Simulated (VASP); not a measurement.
OSZICAR of a VASP run on TaC (rock salt):

**OSZICAR**
```
       N       E                     dE             d eps       ncg     rms          rms(c)
DAV:   1     0.785863679530E+02    0.78586E+02   -0.83696E+03  2288   0.135E+03
DAV:   2    -0.224711300906E+02   -0.10106E+03   -0.97039E+02  2592   0.325E+02
DAV:   3    -0.255343920949E+02   -0.30633E+01   -0.30221E+01  2927   0.511E+01
DAV:   4    -0.255734590265E+02   -0.39067E-01   -0.38934E-01  2604   0.543E+00
DAV:   5    -0.255740060527E+02   -0.54703E-03   -0.54691E-03  2903   0.527E-01    0.276E+01
DAV:   6    -0.221755134452E+02    0.33985E+01   -0.15317E+01  2480   0.322E+01    0.109E+01
DAV:   7    -0.221299292642E+02    0.45584E-01   -0.29005E-01  2483   0.509E+00    0.648E+00
DAV:   8    -0.221064722736E+02    0.23457E-01   -0.53840E-02  2515   0.222E+00    0.376E-01
DAV:   9    -0.221054200144E+02    0.10523E-02   -0.92077E-03  2608   0.636E-01    0.178E-01
DAV:  10    -0.221052186265E+02    0.20139E-03   -0.14377E-03  2550   0.370E-01    0.285E-02
DAV:  11    -0.221052086014E+02    0.10025E-04   -0.45332E-05  2673   0.773E-02    0.175E-02
DAV:  12    -0.221052059636E+02    0.26378E-05   -0.75629E-06  2661   0.290E-02    0.671E-03
DAV:  13    -0.221052057568E+02    0.20685E-06   -0.20123E-07  1994   0.577E-03    0.764E-04
DAV:  14    -0.221052057576E+02   -0.79945E-09   -0.93022E-09  1234   0.109E-03
   1 F= -.22105206E+02 E0= -.22105079E+02  d E =-.381572E-03
```

Question: Which electronic solver shows in the log?

Answer: It is blocked Davidson (ALGO = Normal, or the opening steps of other solvers). The INCAR had ALGO = Normal.

Question: Can the final energy be trusted as converged?

Answer: The calculation finished and met its thresholds. It stopped with EDIFF = 1E-7, NELM = 100 (PBE GGA, plane waves, VASP's PBE PAW potentials (set 64)).

The compound is TaC in the rock salt structure. This cell is one point of a volume scan, at 0.94 of the reference volume. The electron count is odd and the run is not spin-polarised, which forces a metal.
